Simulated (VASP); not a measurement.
A VASP calculation is set up with these files.

File POSCAR:
```
NiSi2
1
    0.0000000000     2.7050000000     2.7050000000
    2.7050000000     0.0000000000     2.7050000000
    2.7050000000     2.7050000000     0.0000000000
Si Ni
2 1
Direct
  0.2370609982   0.2629390018   0.2814232902
  0.7500000000   0.7500000000   0.7500000000
  0.0000000000   0.0000000000   0.0000000000
```

KPOINTS:
```
Automatic mesh
0
Gamma
7 7 7
0 0 0
```

INCAR:
```
SYSTEM = NiSi2
PREC = Accurate
ENCUT = 400
EDIFF = 1E-6
NELM = 100
ALGO = Normal
LREAL = .FALSE.
LASPH = .TRUE.
ISMEAR = 1
SIGMA = 0.1
GGA = PE
LMAXMIX = 4
LWAVE = .FALSE.
LCHARG = .FALSE.
ISIF = 2
IBRION = 2
NSW = 0
EDIFFG = -0.01
```

POTCAR, in this order: Si Ni (PBE.64 set). Program: vasp_std.

Output

### standard output
```
 POSCAR found type information on POSCAR SiNi
 POSCAR found :  2 types and       3 ions
 Reading from existing POTCAR
 Reading from existing POTCAR
 LDA part: xc-table for (Slater+PW92), standard interpolation
 POSCAR, INCAR and KPOINTS ok, starting setup
 WAVECAR not read
 entering main loop
       N       E                     dE             d eps       ncg     rms          rms(c)
DAV:   1     0.612989503023E+02    0.61299E+02   -0.67428E+03  4536   0.115E+03
DAV:   2    -0.157761098678E+02   -0.77075E+02   -0.72464E+02  4697   0.228E+02
DAV:   3    -0.192504778611E+02   -0.34744E+01   -0.33894E+01  5691   0.539E+01
DAV:   4    -0.193199461553E+02   -0.69468E-01   -0.69315E-01  5256   0.744E+00
DAV:   5    -0.193218106064E+02   -0.18645E-02   -0.18640E-02  5849   0.126E+00    0.164E+01
DAV:   6    -0.239739829762E+02   -0.46522E+01   -0.53649E+01  4828   0.182E+02    0.251E+01
DAV:   7    -0.174147520627E+02    0.65592E+01   -0.15866E+01  5337   0.115E+02    0.403E+00
DAV:   8    -0.173545393521E+02    0.60213E-01   -0.22598E+00  6556   0.256E+01    0.263E+00
DAV:   9    -0.173076323771E+02    0.46907E-01   -0.26686E-01  5344   0.106E+01    0.569E-01
DAV:  10    -0.173070441897E+02    0.58819E-03   -0.76526E-03  6349   0.139E+00    0.310E-01
DAV:  11    -0.173070873356E+02   -0.43146E-04   -0.89875E-04  5397   0.371E-01    0.346E-02
DAV:  12    -0.173071193289E+02   -0.31993E-04   -0.54105E-05  5714   0.103E-01    0.236E-02
DAV:  13    -0.173071227048E+02   -0.33759E-05   -0.27439E-05  5220   0.106E-01    0.932E-03
DAV:  14    -0.173071230323E+02   -0.32750E-06   -0.16598E-06  4305   0.143E-02
   1 F= -.17307123E+02 E0= -.17306621E+02  d E =-.150640E-02
```

### OUTCAR
```
------------------------ aborting loop because EDIFF is reached ----------------------------------------
  FORCE on cell =-STRESS in cart. coord.  units (eV):
  Direction    XX          YY          ZZ          XY          YZ          ZX
  --------------------------------------------------------------------------------------
  Total        0.8952957      0.7948454      0.7720472      0.1124610     -0.8966705     -0.4056103
  in kB       36.2364191     32.1707680     31.2480299      4.5517735    -36.2920628    -16.4167717
  external PRESSURE =      33.2184057 kB  Pullay stress =       0.0000000 kB
  volume of cell :       39.59
      direct lattice vectors                 reciprocal lattice vectors
     0.000000000  2.705000000  2.705000000    -0.184842884  0.184842884  0.184842884
     2.705000000  0.000000000  2.705000000     0.184842884 -0.184842884  0.184842884
     2.705000000  2.705000000  0.000000000     0.184842884  0.184842884 -0.184842884
 POSITION                                       TOTAL-FORCE (eV/Angst)
 -----------------------------------------------------------------------------------
      1.47250      1.40250      1.35250        -0.997167     -0.417038      0.096527
      4.05750      4.05750      4.05750         0.387805      0.150335      0.015234
      0.00000      0.00000      0.00000         0.609362      0.266703     -0.111761
 -----------------------------------------------------------------------------------
    total drift:                                0.000032      0.000004      0.000005
  FREE ENERGIE OF THE ION-ELECTRON SYSTEM (eV)
  ---------------------------------------------------
  free  energy   TOTEN  =       -17.3071230323 eV

  energy  without entropy=      -17.3056166285  energy(sigma->0) =      -17.30662090
```
(Selected blocks of OUTCAR.)

Question: Read input and log: which fault does this run have?
A. fractional coordinates stand under the word Cartesian
B. LEPSILON was set for a metal
C. EDIFF is too loose for the force threshold
D. NSW = 0, so the ions never move

Answer: D, NSW = 0, so the ions never move. The run ends without an error. Against the sound run, the energy per atom (σ→0) rises by 0.023 eV/atom; the pressure increases by 1.09 GPa; the largest force rises by 1.080 eV/Å.

To mend it, set NSW = 40.

The mended run (PBE GGA, plane waves, VASP's PBE PAW potentials (set 64)) converges, and its OSZICAR ends with
```
   8 F= -.17377400E+02 E0= -.17376697E+02  d E =-.316182E-04
```

The compound is NiSi2 in the fluorite structure. The cell was not relaxed at this level, atoms are displaced from their ideal sites. The run is not spin-polarised, so no magnetic state was tried.
